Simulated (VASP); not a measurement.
Consider the following.

```xyz
2
Lattice="0.0000 2.8463 2.8463 2.8463 0.0000 2.8463 2.8463 2.8463 0.0000" Properties=species:S:1:pos:R:3 pbc="T T T"
Mg     0.0000     0.0000     0.0000
S      4.2695     4.2695     4.2695
```

Level of theory: PBE GGA, VASP's PBE PAW potentials (set 64) (plane waves; VASP). Numerical set-up: 400 eV cut-off, 7×7×7 Γ-centred mesh, Gaussian smearing of 0.050 eV, potentials Mg S.

Q: Estimate the energy per atom (σ→0).

A: 
| Item | Value |
|---|---|
| energy per atom (σ→0) | -4.236 eV/atom |

Total energies compare only between runs with the same potentials, cut-off and functional.

The structure comes from a computed database's MgS entry (F-43m); how it stands against other phases isn't given here. It was relaxed first.
